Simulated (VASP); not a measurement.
# Ba3PbO (Pm-3m) in VASP: relaxation of cell and atoms with PBEsol

Aim: the relaxation of cell and atoms of Ba3PbO with PBEsol.

Program: VASP 6.6.1. These are calculated values, not measurements. Logs are shortened: lines on timing, memory, paths and dates and some standing lists are left out, and cuts for length are marked.

**1. The cell of the first run**

It takes space group Pm-3m (No. 221, cubic). Conventional cell: a = 5.460 Å, b = 5.460 Å, c = 5.460 Å, α = 90.00°, β = 90.00°, γ = 90.00°. Within 5.1 Å of Pb (site symmetry m-3m) lie 12 Ba at 3.86 Å and 8 O at 4.73 Å. O (site symmetry m-3m) has 6 Ba at 2.73 Å within 3.6 Å. Ba (site symmetry 4/mmm) has 2 O at 2.73 Å within 3.6 Å.

**2. Relaxation of cell and atoms, PBEsol**

File INCAR:

```
PREC = Accurate
ENCUT = 1340
EDIFF = 1E-7
ISMEAR = -1
SIGMA = 0.05
LREAL = F
LASPH = T
NELM = 120
ALGO = Normal
ISIF = 3
LWAVE = F
LCHARG = F
GGA = PS
IBRION = 2
NSW = 60
EDIFFG = -0.02
GGA_COMPAT = F
NELMIN = 4
```

File KPOINTS:

```
Automatic mesh
0
Gamma
  4 4 4
```

File POSCAR:

```
Ba3PbO
1.0
    5.4600000000      0.0000000000      0.0000000000
    0.0000000000      5.4600000000      0.0000000000
    0.0000000000      0.0000000000      5.4600000000
Pb O Ba
1 1 3
Direct
    0.0000000000      0.0000000000      0.0000000000
    0.5000000000      0.5000000000      0.5000000000
    0.5000000000      0.5000000000      0.0000000000
    0.0000000000      0.5000000000      0.5000000000
    0.5000000000      0.0000000000      0.5000000000
```

Potentials or basis: VASP PAW PBE potentials, release 64 (Pb_d, O_h, Ba_sv).

Launch:

```sh
$ cat potpaw_PBE.64/Pb_d/POTCAR potpaw_PBE.64/O_h/POTCAR potpaw_PBE.64/Ba_sv/POTCAR > POTCAR
$ mpirun -np 1 vasp_std > vasp.out
```

OUTCAR:

```text
PREC = Accurate
   ENCUT = 1340
   EDIFF = 1E-7
   ISMEAR = -1
   LREAL = F
   LASPH = T
   NELM = 120
   ISIF = 3
   GGA = PS
   IBRION = 2
   NSW = 60
   EDIFFG = -0.02
   NELMIN = 4

 ion  position               nearest neighbor table
   1  0.000  0.000  0.000-   3 3.86   4 3.86   5 3.86   4 3.86   5 3.86   3 3.86   4 3.86   4 3.86
                             3 3.86   5 3.86   5 3.86   3 3.86
   2  0.500  0.500  0.500-   3 2.73   4 2.73   5 2.73   3 2.73   5 2.73   4 2.73
   3  0.500  0.500  0.000-   2 2.73   2 2.73   4 3.86   5 3.86   1 3.86   4 3.86   5 3.86   1 3.86
                             5 3.86   5 3.86   1 3.86   4 3.86   4 3.86   1 3.86
   4  0.000  0.500  0.500-   2 2.73   2 2.73   3 3.86   5 3.86   1 3.86   3 3.86   1 3.86   5 3.86
                             1 3.86   1 3.86   3 3.86   5 3.86   3 3.86   5 3.86
   5  0.500  0.000  0.500-   2 2.73   2 2.73   3 3.86   4 3.86   1 3.86   3 3.86   1 3.86   3 3.86
                             4 3.86   3 3.86   1 3.86   4 3.86   1 3.86   4 3.86

  LATTYP: Found a simple cubic cell.
 ALAT       =     5.4600000000

  Lattice vectors:

 A1 = (   5.4600000000,   0.0000000000,   0.0000000000)
 A2 = (   0.0000000000,   5.4600000000,   0.0000000000)
 A3 = (   0.0000000000,   0.0000000000,   5.4600000000)

Analysis of symmetry for initial positions (statically):
=====================================================================
 Subroutine PRICEL returns:
 Original cell was already a primitive cell.

 Routine SETGRP: Setting up the symmetry group for a
 simple cubic supercell.

 Subroutine GETGRP returns: Found 48 space group operations
 (whereof 48 operations were pure point group operations)
 out of a pool of 48 trial point group operations.

The static configuration has the point symmetry O_h .

Analysis of symmetry for dynamics (positions and initial velocities):
=====================================================================
 Subroutine PRICEL returns:
 Original cell was already a primitive cell.

 Routine SETGRP: Setting up the symmetry group for a
 simple cubic supercell.

 Subroutine GETGRP returns: Found 48 space group operations
 (whereof 48 operations were pure point group operations)
 out of a pool of 48 trial point group operations.

The dynamic configuration has the point symmetry O_h .

 Subroutine INISYM returns: Found 48 space group operations
 (whereof 48 operations are pure point group operations),
 and found     1 'primitive' translations

----------------------------------------------------------------------------------------

                                     Primitive cell

  volume of cell :     162.7713

  direct lattice vectors                    reciprocal lattice vectors
     5.460000000  0.000000000  0.000000000     0.183150183  0.000000000  0.000000000
     0.000000000  5.460000000  0.000000000     0.000000000  0.183150183  0.000000000
     0.000000000  0.000000000  5.460000000     0.000000000  0.000000000  0.183150183

  length of vectors
     5.460000000  5.460000000  5.460000000     0.183150183  0.183150183  0.183150183

  position of ions in fractional coordinates (direct lattice)
     0.000000000  0.000000000  0.000000000
     0.500000000  0.500000000  0.500000000
     0.500000000  0.500000000  0.000000000
     0.000000000  0.500000000  0.500000000
     0.500000000  0.000000000  0.500000000

  ion indices of the primitive-cell ions
   primitive index   ion index
                 1           1
                 2           2
                 3           3
                 4           4
                 5           5

----------------------------------------------------------------------------------------

[... 62 lines left out ...]
   POTIM  = 0.5000    time-step for ionic-motion
   TEBEG  =    0.0;   TEEND  =   0.0 temperature during run
   PSTRESS=    0.0 pullay stress
   NELECT =      50.0000    total number of electrons
   NUPDOWN=      -1.0000    fix difference up-down
   EMIN   =  10.00;   EMAX   =-10.00  energy-range for DOS
   EFERMI =   0.00;   METHOD = LEGACY
   ISMEAR =    -1;   SIGMA  =   0.05  broadening in eV -4-tet -1-fermi 0-gaus
   EFERMI_NEDOS =   21; number of points for ismear=-14 and -15
   IALGO  =     38    algorithm
   IMIX   =      4    mixing-type and parameters
     AMIX     =   0.40;   BMIX     =  1.00
     AMIX_MAG =   1.60;   BMIX_MAG =  1.00
  volume/ion in A,a.u.               =      32.55       219.69
  Fermi-wavevector in a.u.,A,eV,Ry     =   1.104601  2.087394 16.601065  1.220144
  Thomas-Fermi vector in A             =   2.241076
   LORBIT       =      0    0 simple, 1 ext, 2 COOP (PROOUT), +10 PAW based schemes
   GGA     = PS    functional components
   LHFCALC =     F    Hartree Fock is set to
   AEXX    =    0.0000 exact exchange contribution
   IVDW    =     0    specifies the selected vdW correction
   LEPSILON=     F    determine dielectric tensor
   LRPA    =     F    only Hartree local field effects (RPA)
 conjugate gradient relaxation of ions
 non-spin polarized calculation
  energy-cutoff  :     1340.00
  volume of cell :      162.77
 maximum number of plane-waves:     18184
 NGX is ok and might be reduce to    70
   NGX = 33   NGY = 33   NGZ = 33

--------------------------------------- Ionic step        1  -------------------------------------------

 number of electron      49.9999998 magnetization

 Free energy of the ion-electron system (eV)
  ---------------------------------------------------
  ext. energy  EPLUGINS =         0.00000000
  ---------------------------------------------------
  free energy    TOTEN  =       -22.64078458 eV

  energy without entropy =      -22.63601122  energy(sigma->0) =      -22.63839790

------------------------ aborting loop because EDIFF is reached ----------------------------------------

  FORCE on cell =-STRESS in cart. coord.  units (eV):
  Direction    XX          YY          ZZ          XY          YZ          ZX
  --------------------------------------------------------------------------------------
  -------------------------------------------------------------------------------------
  Total       -0.2263460     -0.2263460     -0.2263460     -0.0000000      0.0000000     -0.0000000
  in kB       -2.2279506     -2.2279506     -2.2279506     -0.0000000      0.0000000     -0.0000000
  external PRESSURE =      -2.2279506 kB  Pullay stress =       0.0000000 kB

 VOLUME and BASIS-vectors are now :
 -----------------------------------------------------------------------------
  energy-cutoff  :     1340.00
  volume of cell :      162.77
      direct lattice vectors                 reciprocal lattice vectors
     5.460000000  0.000000000  0.000000000     0.183150183  0.000000000  0.000000000
     0.000000000  5.460000000  0.000000000     0.000000000  0.183150183  0.000000000
     0.000000000  0.000000000  5.460000000     0.000000000  0.000000000  0.183150183

 POSITION                                       TOTAL-FORCE (eV/Angst)
 -----------------------------------------------------------------------------------
      0.00000      0.00000      0.00000         0.000000      0.000000      0.000000
      2.73000      2.73000      2.73000         0.000000      0.000000      0.000000
      2.73000      2.73000      0.00000         0.000000      0.000000      0.000000
      0.00000      2.73000      2.73000         0.000000      0.000000      0.000000
      2.73000      0.00000      2.73000         0.000000      0.000000      0.000000
 -----------------------------------------------------------------------------------
    total drift:                                0.000000      0.000000      0.000000

  FREE ENERGIE OF THE ION-ELECTRON SYSTEM (eV)
  ---------------------------------------------------
  free  energy   TOTEN  =       -22.6407845781 eV

  energy  without entropy=      -22.6360112170  energy(sigma->0) =      -22.63839790

--------------------------------------- Ionic step        2  -------------------------------------------

 number of electron      49.9999998 magnetization

 Free energy of the ion-electron system (eV)
  ---------------------------------------------------
  ext. energy  EPLUGINS =         0.00000000
  ---------------------------------------------------
  free energy    TOTEN  =       -22.64138512 eV

  energy without entropy =      -22.63642732  energy(sigma->0) =      -22.63890622

 E-fermi :   3.8567     XC(G=0):  -9.3062

 val. band max:        3.6916152835   @ k =   0.5000   0.5000   0.5000
 cond. band min:       3.8907951646   @ k =   0.0000   0.0000   0.0000
 fundamental gap:      0.1991798811
 Fermi energy:         3.8567394447

 k-point     1 :       0.0000    0.0000    0.0000
  band No.  band energies     occupation
      1     -24.5829      2.00000
      2     -24.3131      2.00000
      3     -24.3131      2.00000
      4     -13.7945      2.00000
      5     -11.9864      2.00000
      6     -11.9864      2.00000
[... 319 lines left out ...]
     29       5.9692      0.00000
     30       5.9812      0.00000

------------------------ aborting loop because EDIFF is reached ----------------------------------------

  FORCE on cell =-STRESS in cart. coord.  units (eV):
  Direction    XX          YY          ZZ          XY          YZ          ZX
  --------------------------------------------------------------------------------------
  -------------------------------------------------------------------------------------
  Total        0.0348686      0.0348686      0.0348686      0.0000000      0.0000000     -0.0000000
  in kB        0.3454744      0.3454744      0.3454744      0.0000000      0.0000000     -0.0000000
  external PRESSURE =       0.3454744 kB  Pullay stress =       0.0000000 kB

 VOLUME and BASIS-vectors are now :
 -----------------------------------------------------------------------------
  energy-cutoff  :     1340.00
  volume of cell :      161.71
      direct lattice vectors                 reciprocal lattice vectors
     5.448075869  0.000000000 -0.000000000     0.183551042  0.000000000  0.000000000
    -0.000000000  5.448075869  0.000000000    -0.000000000  0.183551042 -0.000000000
    -0.000000000  0.000000000  5.448075869     0.000000000 -0.000000000  0.183551042

 POSITION                                       TOTAL-FORCE (eV/Angst)
 -----------------------------------------------------------------------------------
      0.00000      0.00000      0.00000         0.000000     -0.000000      0.000000
      2.72404      2.72404      2.72404        -0.000000      0.000000      0.000000
      2.72404      2.72404      0.00000         0.000000     -0.000000      0.000000
     -0.00000      2.72404      2.72404        -0.000000      0.000000      0.000000
      2.72404      0.00000      2.72404         0.000000     -0.000000      0.000000
 -----------------------------------------------------------------------------------
    total drift:                                0.000000      0.000000      0.000000

  FREE ENERGIE OF THE ION-ELECTRON SYSTEM (eV)
  ---------------------------------------------------
  free  energy   TOTEN  =       -22.6413851150 eV

  energy  without entropy=      -22.6364273227  energy(sigma->0) =      -22.63890622

 reached required accuracy - stopping structural energy minimisation
```

Run time: 6.6 min. Hardware: 1 thread of Intel Xeon Platinum 8559C (Emerald Rapids), shared host; peak memory 0.84 GiB.

What came out:

```yaml
Free_energy: -22.6414 eV
Relaxed_volume: 32.34 Å³/atom
Relaxed_cell: a = 5.448 Å, b = 5.448 Å, c = 5.448 Å, α = 90.00°, β = 90.00°, γ = 90.00°
Space_group_after_relaxing_to_0.1_Å: Pm-3m (No. 221)
Energy_gained_by_relaxing: 0.1 meV/atom
Ionic_steps: 2
Pressure_after_relaxing: 0.0 GPa
Band_gap_on_the_k_mesh: zero (filled and empty bands touch)
```

Step by step:
```
step  energy change (eV)  largest force (eV/Å)  pressure (GPa)  volume (Å³)
   1              0.0000                0.0000           -0.22       162.77
   2             -0.0006                0.0000            0.03       161.71
```

Final structure:
```xyz
5
Lattice="5.4481 0.0000 0.0000 0.0000 5.4481 0.0000 0.0000 0.0000 5.4481" Properties=species:S:1:pos:R:3 pbc="T T T"
Pb    0.0000    0.0000    0.0000
O     2.7240    2.7240    2.7240
Ba    2.7240    2.7240    0.0000
Ba    0.0000    2.7240    2.7240
Ba    2.7240    0.0000    2.7240
```

Caveat: the PAW data sets were made with another functional, which shifts forces and pressure a little; spin-orbit coupling is left out, which moves the levels of the heavy elements.

The gap in the log of VASP goes by the Fermi energy; the results here count the filled bands.